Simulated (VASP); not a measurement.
All values below come from PBE GGA, VASP's PBE PAW potentials (set 64) (plane waves; VASP).

VASP ran on this input.

**POSCAR**
```
PtAs2
1
    5.9688060000     0.0000000000     0.0000000000
    0.0000000000     5.9688060000     0.0000000000
    0.0000000000     0.0000000000     5.9688060000
As Pt
8 4
Direct
  0.6170000000   0.8830000000   0.1170000000
  0.1170000000   0.6170000000   0.8830000000
  0.6170000000   0.6170000000   0.6170000000
  0.3830000000   0.3830000000   0.3830000000
  0.8830000000   0.1170000000   0.6170000000
  0.8830000000   0.3830000000   0.1170000000
  0.1170000000   0.8830000000   0.3830000000
  0.3830000000   0.1170000000   0.8830000000
  0.0000000000   0.5000000000   0.5000000000
  0.5000000000   0.0000000000   0.5000000000
  0.0000000000   0.0000000000   0.0000000000
  0.5000000000   0.5000000000   0.0000000000
```

### KPOINTS
```
Automatic mesh
0
Gamma
5 5 5
0 0 0
```

**INCAR**
```
# general
SYSTEM =PtAs2
PREC   =Accurate
ENCUT  =300   # plane-wave cut-off (eV)
LREAL  =.False.
LASPH  =.True.   # aspherical one-centre terms

# electronic loop
EDIFF  =1E-6
NELM   =100   # most electronic steps
ALGO   =Normal   # blocked Davidson
LMAXMIX=6

# smearing
ISMEAR =-1
SIGMA  =0.01

# functional
GGA    =PE   # PBE

# ions
ISIF   =2   # forces and stress, cell fixed

# output
LWAVE  =.False.
LCHARG =.False.
```

POTCAR, in this order: As Pt (PBE.64 set). Program: vasp_std.

The run wrote:

OSZICAR:
```
       N       E                     dE             d eps       ncg     rms          rms(c)
DAV:   1     0.285387875953E+03    0.28539E+03   -0.25934E+04  1104   0.946E+02
DAV:   2    -0.540629229423E+02   -0.33945E+03   -0.32648E+03  1256   0.211E+02
DAV:   3    -0.706840699326E+02   -0.16621E+02   -0.16315E+02  1256   0.461E+01
DAV:   4    -0.710595416101E+02   -0.37547E+00   -0.37383E+00  1272   0.692E+00
DAV:   5    -0.710694740011E+02   -0.99324E-02   -0.99210E-02  1264   0.101E+00    0.228E+01
DAV:   6    -0.683784947087E+02    0.26910E+01   -0.21422E+01  1240   0.251E+01    0.952E+00
DAV:   7    -0.679128004922E+02    0.46569E+00   -0.32335E+00  1160   0.102E+01    0.544E+00
DAV:   8    -0.678312053996E+02    0.81595E-01   -0.29425E-01  1232   0.208E+00    0.120E+00
DAV:   9    -0.678134422894E+02    0.17763E-01   -0.59462E-02  1184   0.143E+00    0.314E-01
DAV:  10    -0.678142333222E+02   -0.79103E-03   -0.56021E-03  1200   0.302E-01    0.997E-02
DAV:  11    -0.678142672940E+02   -0.33972E-04   -0.62308E-04  1304   0.123E-01    0.233E-02
DAV:  12    -0.678142543568E+02    0.12937E-04   -0.97603E-05  1208   0.544E-02    0.614E-03
DAV:  13    -0.678142548904E+02   -0.53359E-06   -0.94577E-06  1208   0.112E-02
   1 F= -.67814255E+02 E0= -.67814255E+02  d E =-.457495E-11
```

OUTCAR:
```
------------------------ aborting loop because EDIFF is reached ----------------------------------------
  FORCE on cell =-STRESS in cart. coord.  units (eV):
  Direction    XX          YY          ZZ          XY          YZ          ZX
  --------------------------------------------------------------------------------------
  Total        8.8385913      8.8385913      8.8385913     -0.0000000      0.0000000     -0.0000000
  in kB       66.5934086     66.5934086     66.5934086     -0.0000000      0.0000000     -0.0000000
  external PRESSURE =      66.5934086 kB  Pullay stress =       0.0000000 kB
  volume of cell :      212.65
      direct lattice vectors                 reciprocal lattice vectors
     5.968806000  0.000000000  0.000000000     0.167537695  0.000000000  0.000000000
     0.000000000  5.968806000  0.000000000     0.000000000  0.167537695  0.000000000
     0.000000000  0.000000000  5.968806000     0.000000000  0.000000000  0.167537695
  FREE ENERGIE OF THE ION-ELECTRON SYSTEM (eV)
  ---------------------------------------------------
  free  energy   TOTEN  =       -67.8142548904 eV

  energy  without entropy=      -67.8142548904  energy(sigma->0) =      -67.81425489
```
(Selected blocks of OUTCAR.)

At this cut-off the stress carries a Pulay error, which pulls relaxed volumes low.

The structure is a typed PtAs2 crystal. The cell was not relaxed at this level.
